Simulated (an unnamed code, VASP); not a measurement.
# HfWSeSO2 (2H-WSSe under 1T-HfO2, AC) in two plane-wave programs, part 2 of 2

One calculation is typed for both programs; each brings its own data sets. How far apart do they land? Of the first pair: The structure shown is the start of the unnamed-code relaxation below; VASP solves that cell, so the two are compared at the walk's first step.

VASP 6.6.1 and the unnamed code.

So far: Starting point; the unnamed code: relaxation, PBEsol with D3(BJ).

## 3. VASP: single point, PBEsol with D3(BJ), start cell, pair 1

Level of this step: PBEsol with D3(BJ), no spin polarisation; plane waves and PAW (Se, W, S, O, Hf_pv) (VASP).

The same cell, functional, mesh and smearing now go to VASP, with its own data sets.

Lines of VASP's logs that name or quote its potential files are left out.

Input file INCAR:

```
SYSTEM = HfWSeSO2
PREC = Accurate
ENCUT = 520
EDIFF = 1E-06
NELM = 120
ISMEAR = -1
SIGMA = 0.05
LREAL = .FALSE.
ALGO = Normal
GGA = PS
IVDW = 12
NBANDS = 26
LASPH = .TRUE.
LORBIT = 11
LWAVE = .FALSE.
LCHARG = .FALSE.
ISIF = 2
LDIPOL = .TRUE.
IDIPOL = 3
DIPOL = 0.5 0.5 0.506
LVHAR = .TRUE.
GGA_COMPAT = .FALSE.
EFERMI = MIDGAP
NELMDL = -8
KPAR = 2
```

Input file POSCAR:

```
HfWSeSO2
1.0
    3.2450000000      0.0000000000      0.0000000000
   -1.6225000000      2.8102520000      0.0000000000
    0.0000000000      0.0000000000     49.1734040000
Se W S O Hf
1 1 1 2 1
Direct
    0.3333334519      0.6666669039      0.4077407372
    0.0000000000      0.0000000000      0.4465975144
    0.3333334519      0.6666669039      0.4810489223
    0.3333334519      0.6666669039      0.5410407016
    0.0000000000      0.0000000000      0.5922592628
    0.6666667260      0.3333334519      0.5666499720
```

Input file KPOINTS:

```
Automatic mesh
0
Gamma
12 12 1
0 0 0
```

Potentials, in the order of the species: Se, W, S, O and Hf_pv (PBE family, release 64).

Launch:

```sh
$ mpirun -np 2 vasp_std
```

Numbers of over 12 decimals in the logs are rounded to 6 here.

Output:

```text
[banner, memory and clock lines left out]
running    2 mpi-ranks, on    1 nodes
 distrk:  each k-point on    1 cores,    2 groups
 distr:  one band on    1 cores,    1 groups

 POSCAR found type information on POSCAR SeW S O Hf
 POSCAR found :  5 types and       6 ions
|                                                                             |
|               ----> ADVICE to this user running VASP <----                  |
|                                                                             |
|     You enforced a specific xc type in the INCAR file but a different       |
|     [... a line on the potential file left out ...]
|     I HOPE YOU KNOW WHAT YOU ARE DOING!                                     |
|                                                                             |

 LDA part: xc-table for (Slater+PW92), standard interpolation
 POSCAR, INCAR and KPOINTS ok, starting setup
 FFT: planning ... GRIDC
 FFT: planning ... GRID_SOFT
 FFT: planning ... GRID
 WAVECAR not read
 entering main loop
       N       E                     dE             d eps       ncg     rms          rms(c)
DAV:   1     0.300839794604E+03    0.30084E+03   -0.16005E+04  1172   0.114E+03
DAV:   2    -0.877590184066E+01   -0.30962E+03   -0.30107E+03  1484   0.240E+02
DAV:   3    -0.578898231235E+02   -0.49114E+02   -0.48843E+02  1268   0.102E+02
DAV:   4    -0.593229006077E+02   -0.14331E+01   -0.14262E+01  1370   0.192E+01
DAV:   5    -0.593595058727E+02   -0.36605E-01   -0.36517E-01  1342   0.285E+00
DAV:   6    -0.593611858625E+02   -0.16800E-02   -0.16791E-02  1390   0.608E-01
DAV:   7    -0.593612811091E+02   -0.95247E-04   -0.95232E-04  1430   0.123E-01
DAV:   8    -0.593612842004E+02   -0.30913E-05   -0.30913E-05  1318   0.215E-02    0.445E+01
DAV:   9    -0.539666991389E+02    0.53946E+01   -0.40780E+01  1190   0.299E+01    0.415E+01
DAV:  10    -0.532069337305E+02    0.75977E+00   -0.54320E+00  1300   0.140E+01    0.307E+01
DAV:  11    -0.537108619883E+02   -0.50393E+00   -0.53577E+00  1330   0.112E+01    0.115E+01
DAV:  12    -0.531147026212E+02    0.59616E+00   -0.54093E+00  1426   0.939E+00    0.214E+00
DAV:  13    -0.530588016200E+02    0.55901E-01   -0.77888E-01  1250   0.355E+00    0.875E-01
DAV:  14    -0.530607281795E+02   -0.19266E-02   -0.62858E-02  1224   0.135E+00    0.660E-01
[...]
DAV:  24    -0.530582763898E+02   -0.14569E-04   -0.23892E-07   860   0.252E-03    0.197E-03
DAV:  25    -0.530582967998E+02   -0.20410E-04   -0.31542E-07   826   0.194E-03    0.879E-04
DAV:  26    -0.530583070435E+02   -0.10244E-04   -0.32573E-07   878   0.158E-03    0.632E-04
DAV:  27    -0.530583130156E+02   -0.59721E-05   -0.86963E-08   766   0.102E-03    0.364E-04
DAV:  28    -0.530583180388E+02   -0.50232E-05   -0.10150E-07   766   0.787E-04    0.168E-04
DAV:  29    -0.530583193038E+02   -0.12650E-05   -0.18779E-08   608   0.381E-04    0.931E-05
DAV:  30    -0.530583203060E+02   -0.10022E-05   -0.18527E-08   630   0.327E-04    0.102E-04
DAV:  31    -0.530583208598E+02   -0.55379E-06   -0.11820E-08   608   0.250E-04
   1 F= -.54331954E+02 E0= -.54330557E+02  d E =-.279301E-02
```

From OUTCAR (step 3):

```text
ion  position               nearest neighbor table
   1  0.333  0.667  0.408-   2 2.68   2 2.68   2 2.68
   2  0.000  0.000  0.447-   3 2.53   3 2.53   3 2.53   1 2.68   1 2.68   1 2.68
   3  0.333  0.667  0.481-   2 2.53   2 2.53   2 2.53
   4  0.333  0.667  0.541-   6 2.26   6 2.26   6 2.26
   5  0.000  0.000  0.592-   6 2.26   6 2.26   6 2.26
   6  0.667  0.333  0.567-   4 2.26   5 2.26   4 2.26   4 2.26   5 2.26   5 2.26

  LATTYP: Found a hexagonal cell.
 ALAT       =     3.2450000000
 C/A-ratio  =    15.1535913713

 Subroutine GETGRP returns: Found  6 space group operations
 (whereof  6 operations were pure point group operations)

The static configuration has the point symmetry C_3v.

 Found     19 irreducible k-points:

   k-points           NKPTS =     19   k-points in BZ     NKDIM =     19   number of bands    NBANDS=     26

   dimension x,y,z NGX =    24 NGY =   24 NGZ =  378
   dimension x,y,z NGXF=    48 NGYF=   48 NGZF=  756

   ENCUT  =  520.0 eV  38.22 Ry    6.18 a.u.   6.03  6.03 91.43*2*pi/ulx,y,z

   NELECT =      40.0000    total number of electrons

 k-points in reciprocal lattice and weights: Automatic mesh
   0.00000000  0.00000000  0.00000000       0.007
   0.08333333  0.00000000  0.00000000       0.042
   0.16666667  0.00000000  0.00000000       0.042
   0.25000000  0.00000000  0.00000000       0.042
   0.33333333 -0.00000000  0.00000000       0.042
   0.41666667 -0.00000000  0.00000000       0.042
   0.50000000  0.00000000  0.00000000       0.021
   0.08333333  0.08333333  0.00000000       0.042
   0.16666667  0.08333333  0.00000000       0.083
[...]
0.33333333  0.25000000  0.00000000       0.083
   0.33333333  0.33333333  0.00000000       0.014

 dipolmoment           0.000000      0.000000      0.048520 electrons x Angstroem

 average (electrostatic) potential at core
       1 -61.2386       2 -48.8871       3 -94.6063       4 -79.2346       5 -79.1620
       6 -47.2752

 E-fermi :  -3.1469

 k-point     1 :       0.0000    0.0000    0.0000
  band No.  band energies     occupation
    ...
     16      -5.0952      2.00000
     17      -5.0952      2.00000
     18      -3.8061      2.00000
     19      -3.8061      2.00000
     20      -3.7529      1.99999
     21      -1.7927      0.00000
     22      -1.7927      0.00000
     23      -1.1482      0.00000
     24      -0.8572      0.00000
     25      -0.5909      0.00000
    ...

 k-point     2 :       0.0833    0.0000    0.0000
  band No.  band energies     occupation
    ...
     16      -5.3191      2.00000
     17      -5.0295      2.00000
     18      -4.0422      2.00000
     19      -3.9409      2.00000
     20      -3.7102      1.99997
     21      -1.9010      0.00000
     22      -1.6516      0.00000
     23      -1.1325      0.00000
     24      -0.9734      0.00000
     25      -0.6630      0.00000
    ...

 k-point     3 :       0.1667    0.0000    0.0000
  band No.  band energies     occupation
    ...
     16      -5.7648      2.00000
     17      -4.9494      2.00000
     18      -4.5571      2.00000
     19      -4.1451      2.00000
     20      -3.8319      2.00000
     21      -2.1837      0.00000
     22      -1.5914      0.00000
     23      -1.2719      0.00000
     24      -1.0352      0.00000
     25      -0.8665      0.00000
    ...

 Edisp (eV)   -1.27363

  Total     -11.81148   -11.81148   -21.71084    -0.00000     0.00000     0.00000
  in kB     -42.20120   -42.20119   -77.57057    -0.00000     0.00000     0.00000
  external pressure =      -53.99 kB  Pullay stress =        0.00 kB

  energy-cutoff  :      520.00
  volume of cell :      448.43
      direct lattice vectors                 reciprocal lattice vectors
     3.245000000  0.000000000  0.000000000     0.308166410  0.177919987  0.000000000
    -1.622500000  2.810252000  0.000000000     0.000000000  0.355839974  0.000000000
     0.000000000  0.000000000 49.173404000     0.000000000  0.000000000  0.020336196

 POSITION                                       TOTAL-FORCE (eV/Angst)
 -----------------------------------------------------------------------------------
     -0.00000      1.87350     20.05000         0.000000      0.000000      3.044370
      0.00000      0.00000     21.96072         0.000000      0.000000     -0.153049
     -0.00000      1.87350     23.65481        -0.000000     -0.000000     -2.965542
     -0.00000      1.87350     26.60481        -0.000000      0.000000      4.458484
      0.00000      0.00000     29.12340         0.000000      0.000000     -4.469307
      1.62250      0.93675     27.86411         0.000000      0.000000      0.085046
 -----------------------------------------------------------------------------------
    total drift:                                0.000000     -0.001467     -0.000229

  FREE ENERGIE OF THE ION-ELECTRON SYSTEM (eV)
  ---------------------------------------------------
  free  energy   TOTEN  =       -54.3319535064 eV

  energy  without entropy=      -54.3291604996  energy(sigma->0) =      -54.33055700

 vacuum level on the upper side and lower side of the slab         2.699         1.736

 total charge
# of ion       s       p       d       tot
------------------------------------------
    1        1.482   2.254   0.049   3.785
    2        0.492   0.543   3.970   5.005
    3        1.360   2.258   0.000   3.618
    4        1.569   3.339   0.000   4.908
    5        1.568   3.338   0.000   4.905
    6        0.287   6.495   1.306   8.089
--------------------------------------------------
tot          6.759  18.227   5.326  30.311

[... 3 further parts left out ...]
```

## 4. Comparison

Known differences besides the potentials themselves: the unnamed code cuts the interaction across the vacuum, VASP repeats the sheet with a dipole correction (LDIPOL); the data sets hold 74 valence electrons in the unnamed code (on its default PAW (the set named soft_2) files) and 40 in VASP; the cutoff is 420 eV in the unnamed code and 520 eV in VASP; the unnamed code makes its cores anew for this functional, VASP keeps those of its PBE data sets. Total energies have different zeros and are not compared.

Forces (eV/Å; atoms numbered as in POSCAR):

| atom | unnamed code x, y, z | VASP x, y, z |
| --- | --- | --- |
| Se1 | 0.000, 0.000, 2.992 | 0.000, 0.000, 3.044 |
| W2 | 0.000, 0.000, -0.174 | 0.000, 0.000, -0.153 |
| S3 | 0.000, 0.000, -2.894 | 0.000, 0.000, -2.966 |
| O4 | 0.000, 0.000, 4.328 | 0.000, 0.000, 4.458 |
| O5 | 0.000, 0.000, -4.329 | 0.000, 0.000, -4.469 |
| Hf6 | 0.000, 0.000, 0.076 | 0.000, 0.000, 0.085 |

The forces differ by 50 meV/Å r.m.s., which is 2.8 % of the r.m.s. force of 1.794 eV/Å (both taken over all components). Where the cell holds vacuum, a pressure given here is an average over it and none of the material.

## 5. The unnamed code: relaxation, PBEsol with D3(BJ)

This run makes the geometry at which the two programs are then compared.

The structure compared here is the end of the unnamed-code relaxation.

This is the run of step 2 again, met here at its other cell.

## 6. VASP: single point, PBEsol with D3(BJ), relaxed cell, pair 2

The same cell, functional, mesh and smearing now go to VASP, with its own data sets.

INCAR is that of step 3.

Input file POSCAR:

```
HfWSeSO2
1.0
    3.1954975007      0.0000000000      0.0000000000
   -1.5977487504      2.7673820133      0.0000000000
    0.0000000000      0.0000000000     49.1734036856
Se W S O Hf
1 1 1 2 1
Direct
    0.3333333333      0.6666666667      0.4139374222
    0.0000000000      0.0000000000      0.4486526559
    0.3333333333      0.6666666667      0.4798144736
    0.3333333333      0.6666666667      0.5445280521
    0.0000000000      0.0000000000      0.5841256859
    0.6666666667      0.3333333333      0.5642788295
```

KPOINTS is that of step 3.

Launch:

```sh
$ mpirun -np 2 vasp_std
```

Output:

```text
[banner, memory and clock lines left out]
running    2 mpi-ranks, on    1 nodes
[...]
[... a notice as in an earlier step ...]

 LDA part: xc-table for (Slater+PW92), standard interpolation
 POSCAR, INCAR and KPOINTS ok, starting setup
[...]
entering main loop
       N       E                     dE             d eps       ncg     rms          rms(c)
DAV:   1     0.312748355353E+03    0.31275E+03   -0.16280E+04  1172   0.114E+03
DAV:   2    -0.116221161749E+02   -0.32437E+03   -0.31438E+03  1472   0.244E+02
DAV:   3    -0.601223675635E+02   -0.48500E+02   -0.48290E+02  1278   0.105E+02
DAV:   4    -0.613331891505E+02   -0.12108E+01   -0.12044E+01  1288   0.186E+01
[...]
DAV:  27    -0.552599479683E+02   -0.40813E-05   -0.11631E-07   758   0.889E-04    0.242E-04
DAV:  28    -0.552599495801E+02   -0.16119E-05   -0.36845E-08   664   0.540E-04    0.138E-04
DAV:  29    -0.552599503406E+02   -0.76051E-06   -0.12385E-08   632   0.315E-04
   1 F= -.56618002E+02 E0= -.56618002E+02  d E =-.156071E-08
```

OUTCAR, selected parts (step 6):

```text
 Edisp (eV)   -1.35805

  Total      -0.81734    -0.81734    -0.50335     0.00000     0.00000     0.00000
  in kB      -3.01145    -3.01145    -1.85457     0.00000     0.00000     0.00000
  external pressure =       -2.63 kB  Pullay stress =        0.00 kB

 POSITION                                       TOTAL-FORCE (eV/Angst)
 -----------------------------------------------------------------------------------
     -0.00000      1.84492     20.35471         0.000000      0.000000      0.011715
      0.00000      0.00000     22.06178        -0.000000      0.000000      0.009589
     -0.00000      1.84492     23.59411         0.000000      0.000000     -0.021746
     -0.00000      1.84492     26.77630        -0.000000     -0.000000      0.198088
      0.00000      0.00000     28.72345        -0.000000      0.000000     -0.200116
      1.59775      0.92246     27.74751         0.000000     -0.000000      0.002469
 -----------------------------------------------------------------------------------
    total drift:                                0.000000     -0.000000     -0.000005

  FREE ENERGIE OF THE ION-ELECTRON SYSTEM (eV)
  ---------------------------------------------------
  free  energy   TOTEN  =       -56.6180015170 eV

  energy  without entropy=      -56.6180015154  energy(sigma->0) =      -56.61800152

[... 1 part as in an earlier step ...]

[... 2 further parts left out ...]
[key lines of the parts left out:]
E-fermi :  -2.3081
```

## 7. Differences

What differs besides the data sets and the points named for the pairs above, as far as they apply: the data sets hold 74 valence electrons in the unnamed code (on its default PAW (the set named soft_2) files) and 40 in VASP. Total energies have different zeros and are not compared.

Both answers:

| quantity | unnamed code | VASP | difference |
| --- | --- | --- | --- |
| gap on the k mesh (eV) | 1.824 | 1.820 | +0.004 |

Forces (eV/Å; atoms numbered as in POSCAR):

| atom | unnamed code x, y, z | VASP x, y, z |
| --- | --- | --- |
| Se1 | 0.000, 0.000, 0.002 | 0.000, 0.000, 0.012 |
| W2 | 0.000, 0.000, -0.001 | 0.000, 0.000, 0.010 |
| S3 | 0.000, 0.000, -0.002 | 0.000, 0.000, -0.022 |
| O4 | 0.000, 0.000, 0.002 | 0.000, 0.000, 0.198 |
| O5 | 0.000, 0.000, -0.002 | 0.000, 0.000, -0.200 |
| Hf6 | 0.000, 0.000, 0.000 | 0.000, 0.000, 0.002 |

The forces differ by 66 meV/Å r.m.s., where the r.m.s. force is 0.001 eV/Å in the unnamed code and 0.067 eV/Å in VASP: the atoms lie near their places of rest in the unnamed code, so a percentage would say little (all taken over all components). A gap on the mesh is an upper bound, since the band edges may lie between its points; neither run holds spin-orbit coupling, which can move the band edges of a compound of W. Where the cell holds vacuum, a pressure given here is an average over it and none of the material.

## 8. Outcome

| Quantity | Value |
| --- | --- |
| r.m.s. force difference (single point, PBEsol with D3(BJ), start cell, pair 1) | 2.8 % of the r.m.s. force |
| r.m.s. force difference (single point, PBEsol with D3(BJ), relaxed cell, pair 2) | 66 meV/Å |

The r.m.s. force difference is 66 meV/Å (single point, PBEsol with D3(BJ), relaxed cell, pair 2), beyond the 12 meV/Å picked in this series as the mark of a large difference. The data sets hold unlike numbers of valence electrons (74 in the unnamed code and 40 in VASP), so part of the differences may come from the potentials. What causes the difference of the single point, PBEsol with D3(BJ), relaxed cell, pair 2 pair stays open here. Such differences can come from data sets, numerical settings and the points named under the comparisons, not from the functional's error against experiment.

[Lines on the potential files, build, host, timing and source positions are cut from VASP's logs without a mark.]

[Logs are printed without paths, hosts, clocks, repeated set-up lines and the standing remarks that a program may print on its own settings, such as how far it seeks lower states.]

[Hosts, paths, dates, database ids (printed as entryN), source tags and the programs' standing remarks are cut or masked in the printed files.]

[VASP runs that did not converge can be left out without a line of their own.]
